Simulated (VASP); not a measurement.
Computed with LDA (Ceperley-Alder, Perdew-Zunger), VASP's LDA PAW potentials (set 64) (plane waves; VASP).

VASP input:

File KPOINTS:
```
Automatic mesh
0
Gamma
10 10 10
0 0 0
```

File POSCAR:
```
KF
1
    0.0000000000     2.2734207685     2.2734207685
    2.2734207685     0.0000000000     2.2734207685
    2.2734207685     2.2734207685     0.0000000000
K F
1 1
Direct
  0.0000000000   0.0000000000   1.0000000000
  0.5000000000   0.5000000000   0.5000000000
```

**INCAR**
```
SIGMA  =  0.05   ! width (eV)
NELM  =  100
ENCUT  =  620
LWAVE  =  .False.
LREAL  =  .False.   ! projection in real space or not
SYSTEM  =  KF
LASPH  =  .True.
EDIFF  =  1E-6
PREC  =  Accurate
LCHARG  =  .False.
NSW  =  40   ! most ionic steps
ALGO  =  Normal   ! blocked Davidson
EDIFFG  =  -0.02
ISMEAR  =  0   ! Gaussian
PSTRESS  =  450
IBRION  =  2   ! conjugate gradients
ISIF  =  3   ! ions, shape and volume
```

POTCAR, in this order: K_sv F (LDA.64 set). Program: vasp_std.

Output

### OSZICAR
```
       N       E                     dE             d eps       ncg     rms          rms(c)
DAV:   1     0.150113097127E+03    0.15011E+03   -0.10346E+04  1128   0.162E+03
DAV:   2    -0.318727970035E+01   -0.15330E+03   -0.13584E+03  1308   0.388E+02
DAV:   3    -0.907717318329E+01   -0.58899E+01   -0.58510E+01  1464   0.772E+01
DAV:   4    -0.924028063672E+01   -0.16311E+00   -0.16300E+00  1500   0.123E+01
DAV:   5    -0.924582891349E+01   -0.55483E-02   -0.55479E-02  1552   0.180E+00    0.104E+01
DAV:   6    -0.803666291650E+01    0.12092E+01   -0.41290E+00  1272   0.287E+01    0.102E+01
DAV:   7    -0.801290556453E+01    0.23757E-01   -0.12806E-01  1356   0.385E+00    0.615E+00
DAV:   8    -0.799586085945E+01    0.17045E-01   -0.35556E-02  1420   0.241E+00    0.251E-01
DAV:   9    -0.799548326630E+01    0.37759E-03   -0.52146E-03  1492   0.742E-01    0.102E-01
DAV:  10    -0.799549615433E+01   -0.12888E-04   -0.38261E-04  1256   0.233E-01    0.220E-02
DAV:  11    -0.799549540760E+01    0.74673E-06   -0.29840E-05  1396   0.627E-02    0.817E-03
DAV:  12    -0.799549499834E+01    0.40926E-06   -0.46203E-06  1288   0.281E-02
   1 F= -.13950777E+01 E0= -.13950777E+01  d E =-.139508E+01
```

OUTCAR:
```
------------------------ aborting loop because EDIFF is reached ----------------------------------------
  FORCE on cell =-STRESS in cart. coord.  units (eV):
  Direction    XX          YY          ZZ          XY          YZ          ZX
  --------------------------------------------------------------------------------------
  Total        6.6034321      6.6034321      6.6034321      0.0000000      0.0000000     -0.0000000
  in kB      450.2055368    450.2055368    450.2055368      0.0000000      0.0000000     -0.0000000
  external PRESSURE =       0.2055368 kB  Pullay stress =     450.0000000 kB
  volume of cell :       23.50
      direct lattice vectors                 reciprocal lattice vectors
     0.000000000  2.273420768  2.273420768    -0.219932890  0.219932890  0.219932890
     2.273420768  0.000000000  2.273420768     0.219932890 -0.219932890  0.219932890
     2.273420768  2.273420768  0.000000000     0.219932890  0.219932890 -0.219932890
  FREE ENERGIE OF THE ION-ELECTRON SYSTEM (eV)
  ---------------------------------------------------
  free  energy   TOTEN  =        -7.9954949983 eV

  energy  without entropy=       -7.9954949983  energy(sigma->0) =       -7.99549500
  enthalpy is  TOTEN    =        -1.3950776612 eV   P V=        6.6004173371

 reached required accuracy - stopping structural energy minimisation
```
(Selected blocks of OUTCAR.)

The compound is KF in the rock salt structure. It was relaxed first under an external pressure of 45 GPa. Real KF takes the CsCl structure at such pressures; here symmetry holds it in the metastable rock salt structure.
